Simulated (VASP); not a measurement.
Method: PBE GGA with D3 dispersion (Becke-Johnson damping), VASP's PBE PAW potentials (set 64) (plane waves; VASP).

VASP ran on this input.

KPOINTS:
```
Automatic mesh
0
Gamma
5 5 1
0 0 0
```

### INCAR
```
# general
SYSTEM   =  MoS2 on Pd
PREC     =  Normal
ENCUT    =  350   # plane-wave cut-off (eV)
LREAL    =  Auto
LASPH    =  .TRUE.   # aspherical one-centre terms
SYMPREC  =  1E-4

# electronic loop
EDIFF    =  1E-6
NELM     =  100   # most electronic steps
NELMIN   =  4
ALGO     =  Normal
LMAXMIX  =  4

# smearing
ISMEAR   =  1   # Methfessel-Paxton
SIGMA    =  0.1   # width (eV)

# functional
GGA      =  PE   # PBE
IVDW     =  12   # D3, Becke-Johnson

# output
LWAVE    =  .FALSE.
LCHARG   =  .FALSE.
LORBIT   =  11   # lm-projected
LVHAR    =  .TRUE.

# other
LDIPOL   =  .TRUE.
IDIPOL   =  3
DIPOL    =  0.5 0.5 0.5
```

**POSCAR**
```
MoS2 on Pd
1
    5.4732800000     0.0000000000     0.0000000000
   -2.7366400000     4.7400000000     0.0000000000
    0.0000000000     0.0000000000    27.8110780000
Pd Mo S
16 3 6
Direct
  0.9997466147   0.9997173928   0.2754690625
  0.1664305723   0.3330041783   0.3579964909
  0.3333330000   0.1666670000   0.4391715447
  0.9998618908   0.0075930852   0.5220066311
  0.0000000000   0.5000000000   0.2756687638
  0.1669958217   0.8334253940   0.3579964909
  0.3336744659   0.6631470219   0.4395957064
  0.0000000000   0.5000000000   0.5219307292
  0.5002826072   0.0000292219   0.2754690625
  0.6665746060   0.3335694277   0.3579964909
  0.8294715560   0.1663255341   0.4395957064
  0.4924069148   0.9922688057   0.5220066311
  0.4999707781   0.5002533853   0.2754690625
  0.6666670000   0.8333330000   0.3580627592
  0.8368529781   0.6705284440   0.4395957064
  0.5077311943   0.5001381092   0.5220066311
  0.6666369285   0.1665637074   0.6593896969
  0.9999267789   0.8333630715   0.6593896969
  0.3334362926   0.5000732211   0.6593896969
  0.6664430741   0.5000119434   0.7156233216
  0.6654371212   0.4999709390   0.6024374916
  0.9999880566   0.1664311306   0.7156233216
  0.0000290610   0.1654661822   0.6024374916
  0.3335688694   0.8335569259   0.7156233216
  0.3345338178   0.8345628788   0.6024374916
```

POTCAR, in this order: Pd Mo S (PBE.64 set). Program: vasp_std. Read from the step before: WAVECAR.

The run wrote:

**OUTCAR**
```
 ion  position               nearest neighbor table
   1  1.000  1.000  0.275-   9 2.73  13 2.73   5 2.74   5 2.74   9 2.74  13 2.74   2 2.79   6 2.79
                            14 2.79
   2  0.166  0.333  0.358-  14 2.74  10 2.74   6 2.74  10 2.74   6 2.74  14 2.74   3 2.76   7 2.76
                            11 2.78   5 2.78   1 2.79  13 2.79
   3  0.333  0.167  0.439-  11 2.72  15 2.72   7 2.72   2 2.76  10 2.76   6 2.76  11 2.76   7 2.76
                            15 2.76   4 2.79  16 2.79  12 2.79
   4  1.000  0.008  0.522-  23 2.40   8 2.69  12 2.74  16 2.74  12 2.74  16 2.74  11 2.77   8 2.78
                            15 2.79   3 2.79
   5  0.000  0.500  0.276-  13 2.74   1 2.74   9 2.74  13 2.74   9 2.74   1 2.74  10 2.78   6 2.78
                             2 2.78
   6  0.167  0.833  0.358-  14 2.74   2 2.74  10 2.74  10 2.74   2 2.74  14 2.74   3 2.76  15 2.76
                             7 2.78   5 2.78   9 2.79   1 2.79
   7  0.334  0.663  0.440-   3 2.72  15 2.73  11 2.73  15 2.74  11 2.74   2 2.76   3 2.76  14 2.76
                            12 2.77   6 2.78   8 2.78  16 2.79
   8  0.000  0.500  0.522-  16 2.69   4 2.69  12 2.69  16 2.78  12 2.78   4 2.78   7 2.78  11 2.78
                            15 2.78  21 2.89  23 2.89  25 2.89
   9  0.500  0.000  0.275-   1 2.73  13 2.73   5 2.74   5 2.74   1 2.74  13 2.74   6 2.79  10 2.79
                            14 2.79
  10  0.667  0.334  0.358-  14 2.74   2 2.74   6 2.74   2 2.74   6 2.74  14 2.74   3 2.76  11 2.76
                            15 2.78   5 2.78  13 2.79   9 2.79
  11  0.829  0.166  0.440-   3 2.72  15 2.73   7 2.73   7 2.74  15 2.74  10 2.76   3 2.76  14 2.76
                             4 2.77   2 2.78   8 2.78  12 2.79
  12  0.492  0.992  0.522-  25 2.40   8 2.69   4 2.74  16 2.74   4 2.74  16 2.74   7 2.77   8 2.78
                            11 2.79   3 2.79
...
```

**OSZICAR**
```
       N       E                     dE             d eps       ncg     rms          rms(c)
DAV:   1    -0.145356774574E+03   -0.14536E+03   -0.10638E-02  1792   0.469E-01    0.559E-01
DAV:   2    -0.145505363862E+03   -0.14859E+00   -0.60998E-01  1736   0.320E+00    0.422E+00
DAV:   3    -0.145451323870E+03    0.54040E-01   -0.13594E+00  1912   0.384E+00    0.353E+00
DAV:   4    -0.145351481221E+03    0.99843E-01   -0.43122E-01  1736   0.200E+00    0.287E-01
DAV:   5    -0.145353125484E+03   -0.16443E-02   -0.97407E-03  1584   0.379E-01    0.168E-01
DAV:   6    -0.145353398528E+03   -0.27304E-03   -0.20896E-03  1352   0.176E-01    0.105E-01
DAV:   7    -0.145353320169E+03    0.78359E-04   -0.49668E-04  1488   0.947E-02    0.405E-02
DAV:   8    -0.145353325536E+03   -0.53675E-05   -0.11375E-04  1504   0.534E-02    0.283E-02
DAV:   9    -0.145353329997E+03   -0.44611E-05   -0.42308E-05  1528   0.285E-02    0.294E-02
DAV:  10    -0.145353328347E+03    0.16500E-05   -0.36059E-05  1488   0.276E-02    0.175E-02
DAV:  11    -0.145353329371E+03   -0.10238E-05   -0.80344E-06  1288   0.141E-02    0.121E-02
DAV:  12    -0.145353328479E+03    0.89261E-06   -0.26142E-06   824   0.871E-03
   1 F= -.15823284E+03 E0= -.15822517E+03  d E =-.229857E-01
```

### OUTCAR
```
------------------------ aborting loop because EDIFF is reached ----------------------------------------
 Edisp (eV)  -12.87951
  FORCE on cell =-STRESS in cart. coord.  units (eV):
  Direction    XX          YY          ZZ          XY          YZ          ZX
  --------------------------------------------------------------------------------------
  Total      -6.11513    -6.11513    -2.31484     0.00000    -0.00000    -0.00000
  in kB     -13.57914   -13.57914    -5.14029     0.00001    -0.00000    -0.00000
  external pressure =      -10.77 kB  Pullay stress =        0.00 kB
  volume of cell :      721.51
      direct lattice vectors                 reciprocal lattice vectors
     5.473280000  0.000000000  0.000000000     0.182705800  0.105485232  0.000000000
    -2.736640000  4.740000000  0.000000000     0.000000000  0.210970464  0.000000000
     0.000000000  0.000000000 27.811078000     0.000000000  0.000000000  0.035956895
 POSITION                                       TOTAL-FORCE (eV/Angst)
 -----------------------------------------------------------------------------------
      2.73603      4.73866      7.66109         0.003534      0.002679     -0.005355
     -0.00039      1.57844      9.95627         0.002637     -0.005601      0.006576
      1.36832      0.79000     12.21383        -0.000000      0.000000      0.014582
      5.45174      0.03599     14.51757         0.000737     -0.003789      0.008886
     -1.36832      2.37000      7.66665        -0.000000      0.000000      0.006692
     -1.36677      3.95044      9.95627         0.003532      0.005084      0.006576
      0.01150      3.14332     12.22563        -0.002652      0.001514      0.005060
     -1.36832      2.37000     14.51546        -0.000000      0.000000     -0.011737
      2.73811      0.00014      7.66109        -0.004087      0.001721     -0.005355
      2.73549      1.58112      9.95627        -0.006169      0.000517      0.006576
      4.08476      0.78838     12.22563         0.002637      0.001540      0.005060
     -0.02040      4.70335     14.51757         0.002913      0.002533      0.008886
      1.36747      2.37120      7.66109         0.000553     -0.004400     -0.005355
      1.36832      3.95000      9.95811        -0.000000      0.000000      0.000171
      2.74534      3.17830     12.22563         0.000015     -0.003054      0.005060
      1.41026      2.37065     14.51757        -0.003650      0.001256      0.008886
      3.19287      0.78951     18.33834        -0.001361      0.000029     -0.002862
      3.19226      3.95014     18.33834         0.000705      0.001164     -0.002862
      0.45647      2.37035     18.33834         0.000655     -0.001193     -0.002862
      2.27928      2.37006     19.90226         0.002192     -0.001297     -0.010676
      2.27388      2.36986     16.75444         0.003643      0.000568     -0.004866
      5.01775      0.78888     19.90226         0.000027      0.002547     -0.010676
     -0.45266      0.78431     16.75444        -0.002314      0.002871     -0.004866
     -0.45543      3.95106     19.90226        -0.002220     -0.001250     -0.010676
     -0.45290      3.95583     16.75444        -0.001329     -0.003439     -0.004866
 -----------------------------------------------------------------------------------
    total drift:                                0.000024      0.000018     -0.012310
  FREE ENERGIE OF THE ION-ELECTRON SYSTEM (eV)
  ---------------------------------------------------
  free  energy   TOTEN  =      -158.2328350594 eV

  energy  without entropy=     -158.2098493357  energy(sigma->0) =     -158.22517315

 total charge

# of ion       s       p       d       tot
------------------------------------------
    1        0.472   0.349   8.491   9.312
    2        0.480   0.470   8.472   9.421
    3        0.489   0.470   8.480   9.438
    4        0.470   0.459   8.538   9.467
    5        0.471   0.351   8.490   9.312
    6        0.480   0.470   8.472   9.421
    7        0.487   0.470   8.475   9.432
    8        0.443   0.395   8.565   9.403
    9        0.472   0.349   8.491   9.312
   10        0.480   0.470   8.472   9.421
   11        0.487   0.470   8.475   9.432
   12        0.470   0.459   8.538   9.467
   13        0.472   0.349   8.491   9.312
   14        0.479   0.470   8.467   9.417
   15        0.487   0.470   8.475   9.432
   16        0.470   0.459   8.538   9.467
   17        0.415   0.597   4.441   5.453
   18        0.415   0.597   4.441   5.453
   19        0.415   0.597   4.441   5.453
   20        1.364   2.333   0.000   3.698
   21        1.353   2.323   0.000   3.676
   22        1.364   2.333   0.000   3.698
   23        1.353   2.323   0.000   3.676
   24        1.364   2.333   0.000   3.698
   25        1.353   2.323   0.000   3.676
--------------------------------------------------
tot         17.005  22.690 149.252 188.946
```
(Selected blocks of OUTCAR.)

**OUTCAR**
```
 val. band max:        2.2349323003   @ k =   0.2000   0.2000   0.0000

 cond. band min:       2.2399014338   @ k =   0.2000  -0.0000   0.0000


 Fermi energy:         2.2393661213

 k-point     1 :       0.0000    0.0000    0.0000
  band No.  band energies     occupation
      1     -13.1658      2.00000
      2     -11.8878      2.00000
      3     -11.1888      2.00000
      4     -11.1888      2.00000
      5     -10.5886      2.00000
      6     -10.5886      2.00000
      7      -5.1821      2.00000
      8      -4.4125      2.00000
      9      -4.4033      2.00000
     10      -4.3111      2.00000
     11      -3.7744      2.00000
     12      -3.7744      2.00000
     13      -3.6455      2.00000
     14      -3.6455      2.00000
     15      -3.3329      2.00000
     16      -3.1580      2.00000
     17      -3.1351      2.00000
     18      -2.9210      2.00000
     19      -2.8560      2.00000
     20      -2.8560      2.00000
     21      -2.8463      2.00000
     22      -2.7246      2.00000
     23      -2.6766      2.00000
     24      -2.6754      2.00000
     25      -2.6754      2.00000
     26      -2.5339      2.00000
     27      -2.5339      2.00000
     28      -2.5224      2.00000
     29      -2.4252      2.00000
     30      -2.4168      2.00000
     31      -2.4168      2.00000
     32      -2.2000      2.00000
     33      -2.2000      2.00000
     34      -2.1908      2.00000
     35      -2.0244      2.00000
     36      -2.0244      2.00000
     37      -1.6723      2.00000
     38      -1.5948      2.00000
     39      -1.5948      2.00000
     40      -1.5129      2.00000
     41      -1.3619      2.00000
     42      -1.3619      2.00000
     43      -1.2682      2.00000
     44      -1.2682      2.00000
     45      -0.9670      2.00000
     46      -0.7607      2.00000
     47      -0.7607      2.00000
     48      -0.7596      2.00000
     49      -0.6883      2.00000
     50      -0.5809      2.00000
     51      -0.5809      2.00000
...
```

The cell is a stack of two materials on one in-plane lattice.
